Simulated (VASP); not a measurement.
Level of theory: PBE GGA, VASP's PBE PAW potentials (set 64) (plane waves; VASP).

Gaps are without spin-orbit coupling.

```yaml
volume_per_atom: 26.61 Å^3/atom
band gap (over mesh and band path): 0.19 eV
smallest direct gap (over mesh and band path): 1.00 eV
```

Task: Which relaxed crystal gives these values?
A. BaS, Fm-3m (225)
B. Mg3Sb2, P-3m1 (164)
C. GaN, F-43m (216)
D. Be2C, Fm-3m (225)

Result: B, Mg3Sb2, P-3m1 (164)
